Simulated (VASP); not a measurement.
Set up this calculation in VASP 6.6.1, as the native input.

```
Task                   : single point
Functional             : LDA
Potentials or basis    : VASP PAW LDA potentials, release 64 (Pd, Te)
Cutoff                 : 520 eV
k mesh                 : 5 × 5 × 5
Occupations            : gaussian, width 0.05 eV
Spin                   : collinear spin, ferromagnetic start
Starting moments       : [0.5, 0.0] μB
Hubbard terms          : Pd d U = 6 eV
Further INCAR settings : ALGO = Fast; EDIFF = 1e-06; NBANDS = 19
```

The structure of TePd lies in POSCAR:

```
TePd
1.0
    4.0347723400      0.0000000000      0.0000000000
   -2.0173861700      3.4942153400      0.0000000000
    0.0000000000      0.0000000000      3.9377379000
Pd Te
1 1
Direct
    0.0000000000      0.0000000000      0.0000000000
    0.6666666667      0.3333333333      0.5000000000
```

Measurements of this composition are mostly on another form, of space group No. 194.

One way to write it, as run:

INCAR

```
PREC = Accurate ; ENCUT = 520
EDIFF = 1E-6 ; ISMEAR = 0
SIGMA = 0.05 ; LREAL = F
LASPH = T ; NELM = 100
ALGO = Fast ; ISIF = 2
LWAVE = F ; LCHARG = F
ISPIN = 2 ; MAGMOM = 0.5 0
LORBIT = 11 ; LMAXMIX = 4
LDAU = T ; LDAUTYPE = 2
LDAUL = 2 -1 ; LDAUU = 6 0
LDAUJ = 0 0 ; LDAUPRINT = 1
GGA = CA ; NBANDS = 19
```

KPOINTS

```
regular mesh
0
Gamma
  5 5 5
```

Potentials or basis: VASP PAW LDA potentials, release 64 (Pd, Te).

Command:

```console
$ cat potpaw_LDA.64/Pd/POTCAR potpaw_LDA.64/Te/POTCAR > POTCAR
$ mpirun -np 1 vasp_std > vasp.out
```

It gave:

The pressure is -17.2 GPa. The band gap on the k mesh is none (metal or under the smearing width), the net moment is 0.00 μB per cell and the valence electrons inside the program's atomic spheres are Pd 9.67; Te 3.16.

Caveat: the U is typed as a test and isn't derived for this compound.

It took 28 s on 1 thread of Intel(R) Xeon(R) Platinum 8375C CPU @ 2.90GHz (Ice Lake), on a shared host, peak memory 0.16 GiB.
